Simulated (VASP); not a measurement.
These are LDA (Ceperley-Alder, Perdew-Zunger), VASP's LDA PAW potentials (set 64) (plane waves; VASP) values and carry that method's errors.

Input for VASP

INCAR:
```
EDIFF  =  1E-6
EDIFFG  =  -0.02   ! ionic stop
LWAVE  =  F
ENCUT  =  500
ALGO  =  Normal
ISIF  =  3
LMAXMIX  =  4   ! l cut-off of mixed one-centre charges
PREC  =  Accurate
LASPH  =  T
PSTRESS  =  100   ! kbar
SIGMA  =  0.1   ! width (eV)
NSW  =  40
LCHARG  =  F
NELM  =  100
IBRION  =  2   ! conjugate gradients
LREAL  =  F
ISMEAR  =  1
SYSTEM  =  ZrS2
```

### KPOINTS
```
Automatic
0
gamma
 10 10 6
```

POSCAR:
```
ZrS2
1
    1.7263597490    -2.9901428379     0.0000000000
    1.7263597490     2.9901428379    -0.0000000000
    0.0000000000    -0.0000000000     5.2547211776
Zr S
1 2
Direct
  0.0000000000   0.0000000000   0.0000000000
  0.3333330000   0.6666670000   0.2834258225
  0.6666670000   0.3333330000   0.7165741775
```

POTCAR, in this order: Zr_sv S (LDA.64 set). Program: vasp_std.

### Question
Estimate the energy per atom (σ→0) and band gap (on the k-mesh).

### Answer

The energy per atom (σ→0) is -7.721 eV/atom. The band gap (on the k-mesh) comes out as none (metal, semimetal or under 0.01 eV).

**OSZICAR**
```
...
DAV:   7    -0.231660934414E+02    0.99682E-01   -0.77121E-01  2984   0.506E+00    0.409E+00
DAV:   8    -0.231662877594E+02   -0.19432E-03   -0.12200E-01  3176   0.206E+00    0.111E+00
DAV:   9    -0.231633668931E+02    0.29209E-02   -0.17723E-02  2784   0.100E+00    0.398E-01
DAV:  10    -0.231634056173E+02   -0.38724E-04   -0.16363E-03  3368   0.314E-01    0.116E-01
DAV:  11    -0.231633879776E+02    0.17640E-04   -0.26299E-04  2984   0.956E-02    0.489E-02
DAV:  12    -0.231633864783E+02    0.14993E-05   -0.47933E-05  3152   0.519E-02    0.102E-02
DAV:  13    -0.231633861305E+02    0.34784E-06   -0.23542E-06  2336   0.101E-02
   1 F= -.19777344E+02 E0= -.19777330E+02  d E =-.197773E+02
```

The compound is ZrS2 in the 1T layered structure. It was relaxed under an external pressure of 10 GPa, so F and E0 in the last line of the OSZICAR include the PV term; the energy per atom leaves it out.
